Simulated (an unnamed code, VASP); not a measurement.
## CaBrCl in VASP and in the unnamed code

```xyz
3
Lattice="4.3455 0.0000 0.0000 -2.1727 3.5841 0.0000 0.0000 0.0000 32.0000" Properties=species:S:1:pos:R:3 pbc="T T T"
Ca    0.0000    0.0007   16.0833
Cl    0.0000    2.4149   17.4093
Br    2.1727    1.1685   14.5074
```

Change from the starting cell: strain along x +0.050, atoms relaxed.

Alike in both runs: functional PBE; dispersion D3(BJ); k mesh 6 × 6 × 1; occupations gaussian, width 0.02 eV; no spin polarisation.

The unnamed code relaxed the structure, and its values are those at the end. VASP's run is a single point on that final structure, the one shown.

|  | VASP | unnamed code |
| --- | --- | --- |
| version | VASP 6.6.1 | unnamed code |
| potentials or method | VASP PAW PBE potentials, release 64 (Ca_sv, Cl, Br) | scalar-relativistic, plane waves, PAW |
| plane-wave cutoff (eV) | 520 | 420 |
| valence electrons in the cell | 24 | 24 |

The unnamed code gave:

| Quantity | Value |
| --- | --- |
| gap on the k mesh at the Fermi level (eV) | 5.19 |
| least direct gap on the mesh (eV) | 5.35 |
| rms of the force components (eV/Å) | 0.000 |

Q: What did VASP give for the same quantities?

A: gap on the k mesh at the Fermi level (eV): 5.20; least direct gap on the mesh (eV): 5.35; rms of the force components (eV/Å): 0.008.

The functional is the same, so the differences come from potentials, cutoffs and numerics. The unnamed code warned: «stress_scf_threshold_loose».

Run times:

|  | VASP | unnamed code |
| --- | --- | --- |
| wall time | not given | 91 s |
| run on | 1 core | 1 thread |
| processor | Intel Xeon Platinum 8488C (Sapphire Rapids) | not recorded |
| launch command | `mpirun -np 1 vasp_std > vasp.out` | `dft run input.yaml --threads 1 --pin off --max-ram 3072MiB --backend cpu --events-out ev --progress --plain --runs-dir out` |

Each run was timed once on a shared host, so it is rough. The unnamed code's time covers its whole relaxation, of 7 steps. The unnamed code was a development build.
